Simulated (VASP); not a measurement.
The input files of a VASP run:

### INCAR
```
SYSTEM = EuS
PREC = Accurate
ENCUT = 400
EDIFF = 1E-6
NELM = 5
ALGO = Normal
LREAL = .FALSE.
LASPH = .TRUE.
ISMEAR = 0
SIGMA = 0.05
GGA = PE
LMAXMIX = 6
LWAVE = .FALSE.
LCHARG = .FALSE.
ISIF = 2
```

KPOINTS:
```
Automatic mesh
0
Gamma
6 6 6
0 0 0
```

POSCAR:
```
EuS
1
    0.0000000000     3.0447000000     3.0447000000
    3.0447000000     0.0000000000     3.0447000000
    3.0447000000     3.0447000000     0.0000000000
Eu S
1 1
Direct
  0.0000000000   0.0000000000   0.0000000000
  0.5000000000   0.5000000000   0.5000000000
```

POTCAR, in this order: Eu_2 S (PBE.64 set). Program: vasp_std.

The resulting files:

### standard output
```
 POSCAR found type information on POSCAR EuS
 POSCAR found :  2 types and       2 ions
 Reading from existing POTCAR
 Reading from existing POTCAR
 LDA part: xc-table for (Slater+PW92), standard interpolation
 POSCAR, INCAR and KPOINTS ok, starting setup
 WAVECAR not read
 entering main loop
       N       E                     dE             d eps       ncg     rms          rms(c)
DAV:   1     0.602040101974E+02    0.60204E+02   -0.49555E+03   368   0.895E+02
DAV:   2    -0.392602224361E+01   -0.64130E+02   -0.60234E+02   535   0.255E+02
DAV:   3    -0.107461364967E+02   -0.68201E+01   -0.64983E+01   586   0.597E+01
DAV:   4    -0.108651958259E+02   -0.11906E+00   -0.11892E+00   552   0.721E+00
DAV:   5    -0.108678272509E+02   -0.26314E-02   -0.26301E-02   575   0.106E+00

 -----------------------------------------------------------------------------
|                                                                             |
|           W    W    AA    RRRRR   N    N  II  N    N   GGGG   !!!           |
|           W    W   A  A   R    R  NN   N  II  NN   N  G    G  !!!           |
|           W    W  A    A  R    R  N N  N  II  N N  N  G       !!!           |
|           W WW W  AAAAAA  RRRRR   N  N N  II  N  N N  G  GGG   !            |
|           WW  WW  A    A  R   R   N   NN  II  N   NN  G    G                |
|           W    W  A    A  R    R  N    N  II  N    N   GGGG   !!!           |
|                                                                             |
|     The electronic self-consistency was not achieved in the given           |
|     number of steps (NELM). The forces and other quantities evaluated       |
|     might not be reliable so examine the results carefully. If you find     |
|     spurious results, we suggest increasing NELM, if you were close to      |
|     convergence or switching to a different ALGO or adjusting the           |
|     density mixing parameters otherwise.                                    |
|                                                                             |
 -----------------------------------------------------------------------------

   1 F= -.10867827E+02 E0= -.10867827E+02  d E =-.855590E-17
```

**OUTCAR**
```
------------------------ aborting loop EDIFF was not reached (unconverged)  ----------------------------
  FORCE on cell =-STRESS in cart. coord.  units (eV):
  Direction    XX          YY          ZZ          XY          YZ          ZX
  --------------------------------------------------------------------------------------
  Total        6.3542438      6.3542438      6.3542438      0.0000000      0.0000000      0.0000000
  in kB      180.3478361    180.3478361    180.3478361      0.0000000      0.0000000      0.0000000
  external PRESSURE =     180.3478361 kB  Pullay stress =       0.0000000 kB
  volume of cell :       56.45
      direct lattice vectors                 reciprocal lattice vectors
     0.000000000  3.044700000  3.044700000    -0.164219792  0.164219792  0.164219792
     3.044700000  0.000000000  3.044700000     0.164219792 -0.164219792  0.164219792
     3.044700000  3.044700000  0.000000000     0.164219792  0.164219792 -0.164219792
  FREE ENERGIE OF THE ION-ELECTRON SYSTEM (eV)
  ---------------------------------------------------
  free  energy   TOTEN  =       -10.8678272509 eV

  energy  without entropy=      -10.8678272509  energy(sigma->0) =      -10.86782725
```
(Selected blocks of OUTCAR.)

Task: Read input and log: which fault does this run have?
A. LDAUL, LDAUU and LDAUJ hold more entries than there are species
B. one atom is typed twice, on or next to the same site
C. EDIFFG is positive, so the stop tests the energy change and not the forces
D. NELM is too small, so the electronic loop ends before EDIFF is met

Result: D, NELM is too small, so the electronic loop ends before EDIFF is met. The run did not converge; its last values are not results. Against the sound run, the energy per atom (σ→0) drops by 0.163 eV/atom; the pressure goes up by 22.92 GPa; the band gap increases by 0.91 eV.

To mend it, set NELM = 100.

The mended run (PBE GGA, plane waves, VASP's PBE PAW potentials (set 64)) converges, and its OSZICAR ends with
```
   1 F= -.10541433E+02 E0= -.10541433E+02  d E =-.212643E-13
```

The compound is EuS in the rock salt structure. The cell was not relaxed at this level. The 4f electrons are frozen in the core of the lanthanide potential, so 4f levels, which can set the real gap, and their magnetism are missing.
